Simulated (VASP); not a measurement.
Calculation: PBE GGA, VASP's PBE PAW potentials (set 64) (plane waves; VASP).

A VASP calculation is set up with these files.

**KPOINTS**
```
Automatic
0
G
 18 18 10
```

INCAR:
```
NELM  =  100   ! most electronic steps
PREC  =  Accurate
ISMEAR  =  1
SIGMA  =  0.1
LCHARG  =  .FALSE.
EDIFF  =  1E-6
EDIFFG  =  -0.02   ! ionic stop
LASPH  =  .TRUE.   ! aspherical one-centre terms
LREAL  =  .FALSE.
IBRION  =  2
NSW  =  40   ! most ionic steps
PSTRESS  =  50   ! kbar
ALGO  =  Normal   ! blocked Davidson
GGA  =  PE
ENCUT  =  500   ! plane-wave cut-off (eV)
LWAVE  =  .FALSE.
SYSTEM  =  Be
ISIF  =  3   ! ions, shape and volume
```

**POSCAR**
```
Be
1
    1.1309472153    -1.9588578694     0.0000000000
    1.1309472153     1.9588578694     0.0000000000
    0.0000000000     0.0000000000     3.5736815000
Be
2
Direct
  0.3333330000   0.6666670000   0.2500000000
  0.6666670000   0.3333330000   0.7500000000
```

POTCAR, in this order: Be (PBE.64 set). Program: vasp_std.

Output

File OSZICAR:
```
       N       E                     dE             d eps       ncg     rms          rms(c)
DAV:   1    -0.276195950930E+01   -0.27620E+01   -0.18123E+03  2700   0.536E+02
DAV:   2    -0.755326466729E+01   -0.47913E+01   -0.45602E+01  3990   0.609E+01
DAV:   3    -0.759430736404E+01   -0.41043E-01   -0.40701E-01  3582   0.490E+00
DAV:   4    -0.759436483757E+01   -0.57474E-04   -0.57474E-04  3912   0.145E-01
DAV:   5    -0.759436485187E+01   -0.14308E-07   -0.14573E-07  3432   0.181E-03    0.121E+00
DAV:   6    -0.754849544684E+01    0.45869E-01   -0.60822E-03  3048   0.115E+00    0.743E-01
DAV:   7    -0.753017890432E+01    0.18317E-01   -0.66822E-03  3114   0.120E+00    0.273E-02
DAV:   8    -0.753015662011E+01    0.22284E-04   -0.13307E-05  3876   0.446E-02    0.938E-03
DAV:   9    -0.753015564215E+01    0.97796E-06   -0.27715E-06  3324   0.209E-02
   1 F= -.70360151E+01 E0= -.70359631E+01  d E =-.703602E+01
       N       E                     dE             d eps       ncg     rms          rms(c)
DAV:   1    -0.752236495292E+01    0.77917E-02   -0.34924E-02  2832   0.243E+00    0.757E-02
DAV:   2    -0.752226291230E+01    0.10204E-03   -0.55178E-05  4278   0.937E-02    0.478E-02
DAV:   3    -0.752222321080E+01    0.39702E-04   -0.41304E-05  2802   0.117E-01    0.211E-03
DAV:   4    -0.752222151974E+01    0.16911E-05   -0.29651E-07  2712   0.908E-03    0.671E-04
DAV:   5    -0.752222115837E+01    0.36137E-06   -0.62619E-08  1578   0.359E-03
   2 F= -.70457719E+01 E0= -.70457186E+01  d E =-.975686E-02
       N       E                     dE             d eps       ncg     rms          rms(c)
DAV:   1    -0.752124150793E+01    0.98001E-03   -0.11646E-04  2862   0.141E-01    0.446E-03
DAV:   2    -0.752124180293E+01   -0.29499E-06   -0.18971E-07  3978   0.552E-03
   3 F= -.70458043E+01 E0= -.70457508E+01  d E =-.978926E-02
```

### OUTCAR
```
------------------------ aborting loop because EDIFF is reached ----------------------------------------
  FORCE on cell =-STRESS in cart. coord.  units (eV):
  Direction    XX          YY          ZZ          XY          YZ          ZX
  --------------------------------------------------------------------------------------
  Total        0.4561163      0.4561162      0.5144035      0.0000000      0.0000000      0.0000000
  in kB       47.9680647     47.9680564     54.0979076      0.0000000      0.0000000      0.0000000
  external PRESSURE =       0.0113429 kB  Pullay stress =      50.0000000 kB
  volume of cell :       15.23
      direct lattice vectors                 reciprocal lattice vectors
     1.116250953 -1.933403199  0.000000000     0.447927949 -0.258611344 -0.000000000
     1.116250953  1.933403199  0.000000000     0.447927949  0.258611344 -0.000000000
     0.000000000  0.000000000  3.529553104     0.000000000  0.000000000  0.283321987
 POSITION                                       TOTAL-FORCE (eV/Angst)
 -----------------------------------------------------------------------------------
      1.11625      0.64447      0.88239         0.000000      0.000000      0.000000
      1.11625     -0.64447      2.64716        -0.000000     -0.000000      0.000000
 -----------------------------------------------------------------------------------
    total drift:                                0.000000     -0.000004      0.000005
  FREE ENERGIE OF THE ION-ELECTRON SYSTEM (eV)
  ---------------------------------------------------
  free  energy   TOTEN  =        -7.5212418029 eV

  energy  without entropy=       -7.5210812804  energy(sigma->0) =       -7.52118830
  enthalpy is  TOTEN    =        -7.0458043245 eV   P V=        0.4754374784

 reached required accuracy - stopping structural energy minimisation
```
(Selected blocks of OUTCAR.)

### CONTCAR
```
Be
   1.00000000000000
     1.1162509534149154   -1.9334031994485428    0.0000000000000000
     1.1162509534149154    1.9334031994485428    0.0000000000000000
     0.0000000000000000    0.0000000000000000    3.5295531042153936
  Be
     2
Direct
     0.3333330000000032    0.6666669999999968    0.2500000000000000
     0.6666669999999968    0.3333330000000032    0.7500000000000000
```

Energy and stress use the plane-wave basis of the starting cell.

The compound is Be in the hcp structure. This run relaxes it under an external pressure of 5 GPa. Only the mean stress reaches that target: it ends at 4.8 GPa in the plane and 5.4 GPa along c, so the c/a ratio isn't fully relaxed, and its small change from the starting cell shouldn't be read as the effect of pressure. Symmetry was kept, so distortions that lower it aren't found.
